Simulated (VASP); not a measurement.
# SnTeSe in VASP: a series of runs, part 2 of 2

VASP 6.6.1. The steps go on from the part before.

## Step 4: Single point, PBE+D3(BJ) (the lower layer alone in the bilayer's cell)

File INCAR:

```
SYSTEM = SnTeSe
PREC = Accurate
ENCUT = 520
EDIFF = 1E-7
ISMEAR = 0
SIGMA = 0.1
LREAL = .FALSE.
LASPH = .TRUE.
NELM = 80
ALGO = Normal
ISIF = 2
LWAVE = .FALSE.
LCHARG = .FALSE.
LDIPOL = .TRUE.
IDIPOL = 3
DIPOL = 0.5 0.5 0.257
GGA = PE
IVDW = 12
NBANDS = 20
```

File KPOINTS:

```
regular mesh
0
G
  9 9 1
  0 0 0
```

File POSCAR:

```
SnTeSe
1.0
    3.9346204727      0.0000000000      0.0000000000
   -1.9673102363      3.4074812836      0.0000000000
    0.0000000000      0.0000000000     24.3465357784
Sn Se Te
1 1 1
Direct
    0.0000000000      0.0000000000      0.2611267592
    0.3333333333      0.6666666667      0.3254371776
    0.6666666667      0.3333333333      0.1848312237
```

Potentials or basis: VASP PAW PBE potentials, release 64 (Sn_d, Se, Te).

Started as:

```bash
$ cat potpaw_PBE.64/Sn_d/POTCAR potpaw_PBE.64/Se/POTCAR potpaw_PBE.64/Te/POTCAR > POTCAR
$ mpirun -np 1 vasp_std > vasp.out
```

OUTCAR:

```text
SYSTEM = SnTeSe
   PREC = Accurate
   ENCUT = 520
   EDIFF = 1E-7
   ISMEAR = 0
   LREAL = .FALSE.
   LASPH = .TRUE.
   NELM = 80
   ISIF = 2
   GGA = PE
   IVDW = 12
 IVDW          = 12

 ion  position               nearest neighbor table
   1  0.000  0.000  0.261-   2 2.76   2 2.76   2 2.76   3 2.93   3 2.93   3 2.93
   2  0.333  0.667  0.325-   1 2.76   1 2.76   1 2.76
   3  0.667  0.333  0.185-   1 2.93   1 2.93   1 2.93

  LATTYP: Found a hexagonal cell.
 ALAT       =     3.9346204727
 C/A-ratio  =     6.1877723525

  Lattice vectors:

 A1 = (   3.9346204727,   0.0000000000,   0.0000000000)
 A2 = (  -1.9673102363,   3.4074812836,   0.0000000000)
 A3 = (   0.0000000000,   0.0000000000,  24.3465357784)

Analysis of symmetry for initial positions (statically):
=====================================================================
 Subroutine PRICEL returns:
 Original cell was already a primitive cell.

 Routine SETGRP: Setting up the symmetry group for a
 hexagonal supercell.

 Subroutine GETGRP returns: Found  6 space group operations
 (whereof  6 operations were pure point group operations)
 out of a pool of 24 trial point group operations.

The static configuration has the point symmetry C_3v.

[... 160 lines left out ...]
 Fermi energy:        -2.3330723390

 k-point     1 :       0.0000    0.0000    0.0000
  band No.  band energies     occupation
      1     -24.0166      2.00000
      2     -24.0166      2.00000
      3     -23.9805      2.00000
      4     -23.9762      2.00000
      5     -23.9762      2.00000
      6     -15.9158      2.00000
[... 265 lines left out ...]
     19       5.2772      0.00000
     20       5.5185      0.00000

------------------------ aborting loop because EDIFF is reached ----------------------------------------

 vacuum level on the upper side and lower side of the slab       (xc-potential included)         0.102        -0.282

 Edisp (eV)   -0.82088

 E8    (eV) :    -0.3952

  FORCE on cell =-STRESS in cart. coord.  units (eV):
  Direction    XX          YY          ZZ          XY          YZ          ZX
  --------------------------------------------------------------------------------------
  -------------------------------------------------------------------------------------
  Total      -0.04984    -0.04984     0.16502    -0.00000    -0.00000     0.00000
  in kB      -0.24465    -0.24465     0.80996    -0.00000    -0.00000     0.00000
  external pressure =        0.11 kB  Pullay stress =        0.00 kB

 VOLUME and BASIS-vectors are now :
 -----------------------------------------------------------------------------
  energy-cutoff  :      520.00
  volume of cell :      326.42
      direct lattice vectors                 reciprocal lattice vectors
     3.934620473  0.000000000  0.000000000     0.254154119  0.146735949  0.000000000
    -1.967310236  3.407481284  0.000000000     0.000000000  0.293471898  0.000000000
     0.000000000  0.000000000 24.346535778     0.000000000  0.000000000  0.041073605

 POSITION                                       TOTAL-FORCE (eV/Angst)
 -----------------------------------------------------------------------------------
      0.00000      0.00000      6.35753         0.000000      0.000000      0.083376
     -0.00000      2.27165      7.92327         0.000000      0.000000      0.007332
      1.96731      1.13583      4.50000        -0.000000      0.000000     -0.090708
 -----------------------------------------------------------------------------------
    total drift:                                0.000000      0.000000      0.000079

  FREE ENERGIE OF THE ION-ELECTRON SYSTEM (eV)
  ---------------------------------------------------
  free  energy   TOTEN  =       -11.8293128606 eV

  energy  without entropy=      -11.8239130159  energy(sigma->0) =      -11.82661294

 vacuum level on the upper side and lower side of the slab         2.909         2.523
```

OSZICAR:

```text
N       E                     dE             d eps       ncg     rms          rms(c)
DAV:   1     0.164739951462E+03    0.16474E+03   -0.10478E+04   576   0.990E+02
DAV:   2     0.682333952935E+01   -0.15792E+03   -0.15377E+03   604   0.207E+02
DAV:   3    -0.106554390967E+02   -0.17479E+02   -0.17327E+02   648   0.816E+01
[... 16 lines left out ...]
DAV:  20    -0.110084342402E+02   -0.55976E-05   -0.11272E-07   460   0.906E-04    0.405E-04
DAV:  21    -0.110084349313E+02   -0.69107E-06   -0.76111E-09   560   0.343E-04    0.142E-04
DAV:  22    -0.110084352186E+02   -0.28739E-06   -0.36543E-09   476   0.236E-04    0.184E-04
DAV:  23    -0.110084354007E+02   -0.18201E-06   -0.14644E-09   472   0.255E-04    0.791E-05
DAV:  24    -0.110084354142E+02   -0.13535E-07    0.54873E-10   488   0.891E-05
   1 F= -.11829313E+02 E0= -.11826613E+02  d E =-.539984E-02
```

stdout:

```text
POSCAR found type information on POSCAR SnSeTe
 POSCAR found :  3 types and       3 ions
 scaLAPACK will be used
 LDA part: xc-table for (Slater+PW92), standard interpolation
 POSCAR, INCAR and KPOINTS ok, starting setup
 FFT: planning ... GRIDC
 FFT: planning ... GRID_SOFT
 FFT: planning ... GRID
 WAVECAR not read
 entering main loop
```

Run time: 86 s. Hardware: 1 thread of AMD EPYC 9R45 (Zen 5), shared host; peak memory 0.45 GiB.

What came out:

```
Free energy                : -11.8293 eV
Largest force              : 0.091 eV/Å
Band gap on the k mesh     : none (metal or under the smearing width)
Dispersion energy per atom : -0.274 eV
```

Forces in eV/Å, atoms in the order of the input:
```
Sn   0.000  0.000  0.083
Se   0.000  0.000  0.007
Te   0.000  0.000 -0.091
```

Levels at points of the mesh, in eV from the Fermi level:
| k point | band 9 | band 10 | band 11 | band 12 | band 13 | band 14 | band 15 | band 16 | band 17 | band 18 |
| --- | --- | --- | --- | --- | --- | --- | --- | --- | --- | --- |
| (0.00, 0.00, 0.00) | -1.85 | -1.18 | -1.18 | 0.12 | 0.12 | 0.73 | 2.81 | 3.63 | 3.63 | 4.51 |

The run has no spin-orbit coupling, so splittings on Te are missing.

## Step 5: Summary

```tsv
cell	k mesh	gap on the mesh (eV)	largest force (eV/Å)
P3m1, 143.01 Å³/atom	12 × 12 × 1	none	0.01
P3m1, 142.57 Å³/atom	12 × 12 × 1	none	0.10
the lower layer alone in the bilayer's cell	9 × 9 × 1	none	0.09
```

Alike in all rows: task single point; level PBE+D3(BJ); potentials or basis VASP PAW PBE potentials, release 64 (Sn_d, Se, Te); no spin polarisation; cutoff (eV) 520; smearing gaussian 0.1 eV.

Total energies depend on the potentials used, so only differences within one code and one set of settings carry meaning.
